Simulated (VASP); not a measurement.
Method: PW91 GGA, VASP's PBE PAW potentials (set 64) (plane waves; VASP 6.6.1).

A VASP calculation is set up with these files.

**KPOINTS**
```
k-points along high-symmetry lines
15
Line-mode
Reciprocal
  0.000000   0.000000   0.000000 ! GAMMA
  0.500000   0.000000   0.500000 ! X

  0.500000   0.000000   0.500000 ! X
  0.625000   0.250000   0.625000 ! U

  0.375000   0.375000   0.750000 ! K
  0.000000   0.000000   0.000000 ! GAMMA

  0.000000   0.000000   0.000000 ! GAMMA
  0.500000   0.500000   0.500000 ! L

  0.500000   0.500000   0.500000 ! L
  0.500000   0.250000   0.750000 ! W

  0.500000   0.250000   0.750000 ! W
  0.500000   0.000000   0.500000 ! X
```

**INCAR**
```
# general
SYSTEM  = NiSi2
PREC    = Accurate
ENCUT   = 520   # plane-wave cut-off (eV)
LREAL   = F   # projection in real space or not
LASPH   = T
ICHARG  = 11

# electronic loop
EDIFF   = 1E-7
NELM    = 100   # most electronic steps
ALGO    = Normal   # blocked Davidson
LMAXMIX = 4   # l cut-off of mixed one-centre charges

# smearing
ISMEAR  = 0   # Gaussian
SIGMA   = 0.05   # width (eV)

# functional
GGA     = 91   # PW91

# output
LWAVE   = F
LCHARG  = F
LORBIT  = 11   # lm-projected
```

### POSCAR
```
NiSi2
1
    0.0000000000     2.7309760856     2.7309760856
    2.7309760856     0.0000000000     2.7309760856
    2.7309760856     2.7309760856     0.0000000000
Si Ni
2 1
Direct
  0.2500000000   0.2500000000   0.2500000000
  0.7500000000   0.7500000000   0.7500000000
  0.0000000000   0.0000000000   0.0000000000
```

POTCAR, in this order: Si Ni (PBE.64 set). Program: vasp_std. Read from the step before: CHGCAR.

The resulting files:

**OUTCAR**
```
 ion  position               nearest neighbor table
   1  0.250  0.250  0.250-   3 2.37   3 2.37   3 2.37   3 2.37   2 2.73   2 2.73   2 2.73   2 2.73
                             2 2.73   2 2.73
   2  0.750  0.750  0.750-   3 2.37   3 2.37   3 2.37   3 2.37   1 2.73   1 2.73   1 2.73   1 2.73
                             1 2.73   1 2.73
   3  0.000  0.000  0.000-   2 2.37   2 2.37   2 2.37   1 2.37   2 2.37   1 2.37   1 2.37   1 2.37
  LATTYP: Found a face centered cubic cell.
 ALAT       =     5.4619521712
 Subroutine PRICEL returns:
 Original cell was already a primitive cell.
 Subroutine GETGRP returns: Found 48 space group operations
The static configuration has the point symmetry O_h .
The dynamic configuration has the point symmetry O_h .
 Subroutine INISYM returns: Found 48 space group operations
   k-points           NKPTS =     90   k-points in BZ     NKDIM =     90   number of bands    NBANDS=     13
   number of dos      NEDOS =    301   number of ions     NIONS =      3
   total plane-waves  NPLWV =  27000
   dimension x,y,z NGX =    30 NGY =   30 NGZ =   30
   dimension x,y,z NGXF=    60 NGYF=   60 NGZF=   60
   ions per type =               2   1
   PREC   = accura    normal or accurate (medium, high low for compatibility)
   ISTART =      0    job   : 0-new  1-cont  2-samecut
   ICHARG =     11    charge: 1-file 2-atom 10-const
   ISPIN  =      1    spin polarized calculation?
   LNONCOLLINEAR =      F non collinear calculations
   LSORBIT =      F    spin-orbit coupling
   INIWAV =      1    electr: 0-lowe 1-rand  2-diag
   ENCUT  =  520.0 eV  38.22 Ry    6.18 a.u.   7.18  7.18  7.18*2*pi/ulx,y,z
   NELM   =    100;   NELMIN=  2; NELMDL= -5     # of ELM steps
   EDIFF  = 0.1E-06   stopping-criterion for ELM
   LREAL  =      F    real-space projection
   NLSPLINE    = F    spline interpolate recip. space projectors
   LMAXMIX     =    4 max onsite mixed and CHGCAR
   VOSKOWN=      0    Vosko Wilk Nusair interpolation
   EDIFFG = 0.1E-05   stopping-criterion for IOM
   NSW    =      0    number of steps for IOM
   NBLOCK =      1;   KBLOCK =      1    inner block; outer block
   IBRION =     -1    ionic relax: 0-MD 1-quasi-New 2-CG
   NFREE  =      0    steps in history (QN), initial steepest desc. (CG)
   ISIF   =      2    stress and relaxation
...
```

### OSZICAR
```
       N       E                     dE             d eps       ncg     rms          rms(c)
DAV:   1     0.705229722211E+02    0.70523E+02   -0.80823E+03  2348   0.142E+03
DAV:   2    -0.127990618066E+02   -0.83322E+02   -0.79034E+02  2440   0.252E+02
DAV:   3    -0.163498790709E+02   -0.35508E+01   -0.34561E+01  3037   0.573E+01
DAV:   4    -0.164101493676E+02   -0.60270E-01   -0.60091E-01  2781   0.689E+00
DAV:   5    -0.164118689068E+02   -0.17195E-02   -0.17191E-02  3021   0.119E+00
DAV:   6    -0.164119487040E+02   -0.79797E-04   -0.79795E-04  3330   0.218E-01
DAV:   7    -0.164119501103E+02   -0.14062E-05   -0.14066E-05  3062   0.242E-02
DAV:   8    -0.164119501803E+02   -0.70078E-07   -0.69816E-07  2495   0.420E-03
   1 F= -.16411950E+02 E0= -.16411186E+02  d E =-.152874E-02
```

OUTCAR:
```
 val. band max:       10.0834130891   @ k =   0.6161   0.2321   0.6161

 cond. band min:      10.1327357485   @ k =   0.3750   0.3750   0.7500



 k-point     1 :       0.0000    0.0000    0.0000
  band No.  band energies     occupation
      1      -3.5702      2.00000
      2       4.9582      2.00000
      3       4.9582      2.00000
      4       4.9582      2.00000
      5       6.6123      2.00000
      6       6.6123      2.00000
      7       9.3984      2.00000
      8      11.6261      0.00000
      9      11.6261      0.00000
     10      11.6261      0.00000
     11      12.3282      0.00000
     12      12.3282      0.00000
     13      12.3282      0.00000

 k-point     2 :       0.0357    0.0000    0.0357
  band No.  band energies     occupation
      1      -3.5456      2.00000
      2       4.9153      2.00000
      3       4.9603      2.00000
      4       4.9603      2.00000
      5       6.5980      2.00000
      6       6.6168      2.00000
      7       9.4016      2.00000
      8      11.2558      0.00000
      9      11.2558      0.00000
     10      11.7056      0.00000
     11      12.2175      0.00000
     12      12.7297      0.00000
     13      12.7297      0.00000

 k-point     3 :       0.0714    0.0000    0.0714
  band No.  band energies     occupation
      1      -3.4718      2.00000
      2       4.7937      2.00000
      3       4.9669      2.00000
      4       4.9669      2.00000
      5       6.5543      2.00000
      6       6.6303      2.00000
      7       9.4098      2.00000
      8      10.6999      0.00000
      9      10.6999      0.00000
     10      11.8770      0.00000
     11      11.9381      0.00000
     12      13.3733      0.00000
     13      13.3733      0.00000

 k-point     4 :       0.1071    0.0000    0.1071
  band No.  band energies     occupation
      1      -3.3490      2.00000
      2       4.6111      2.00000
      3       4.9787      2.00000
      4       4.9787      2.00000
...
```

The density is held fixed in this step, so its total energy and stress have no physical meaning.

The compound is NiSi2 in the fluorite structure. It was relaxed first. The run is not spin-polarised, so no magnetic state was tried. It is a metal: the number of filled bands changes along the path. The "val. band max" and "cond. band min" lines are only the sampled levels on either side of the Fermi level, and their difference is no band gap.
